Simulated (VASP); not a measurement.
```xyz
3
Lattice="-1.6154 1.6342 3.9651 1.6154 -1.6342 3.9651 1.6154 1.6342 -3.9651" Properties=species:S:1:pos:R:3 pbc="T T T"
Si     0.0000     0.0000     5.2735
Si     0.0000     0.0000     2.6566
W      0.0536     0.0000     0.0000
```

The base run (VASP): PBE GGA, plane waves, VASP's PBE PAW potentials (set 64). Settings: 400 eV cut-off, 12×12×12 Γ-centred mesh, first-order Methfessel-Paxton smearing of 0.10 eV, potentials Si W_sv.

The base run took about 70 core-seconds. Times come from single runs on busy shared machines, so they are rough: good to a factor of about 2.

Pressures at a finite cut-off, here 400 eV, hold a Pulay part. It is small here, as the rows that change only ENCUT show.

```json
[
 {"setting": "base run", "cost over the base run": "reference", "electronic steps": "12", "bands": "15", "pressure (GPa)": "-4.07"},
 {"setting": "ENCUT = 520, POTCAR Si W (PBE.64 set)", "cost over the base run": "within a factor of 2", "electronic steps": "12", "bands": "11", "pressure (GPa)": "-4.83"},
 {"setting": "ENCUT = 520", "cost over the base run": "within a factor of 2", "electronic steps": "12", "bands": "15", "pressure (GPa)": "-4.04"},
 {"setting": "ENCUT = 520, POTCAR Si_GW W_sv (PBE.64 set)", "cost over the base run": "within a factor of 2", "electronic steps": "12", "bands": "15", "pressure (GPa)": "-3.91"},
 {"setting": "ENCUT = 800", "cost over the base run": "about 3 times", "electronic steps": "12", "bands": "15", "pressure (GPa)": "-4.00"}
]
```

Left out are runs that failed, have no time on record or changed the cell.

The compound is WSi2 in the MoSi2 type structure. The cell was not relaxed at this level, it is distorted from the ideal structure.
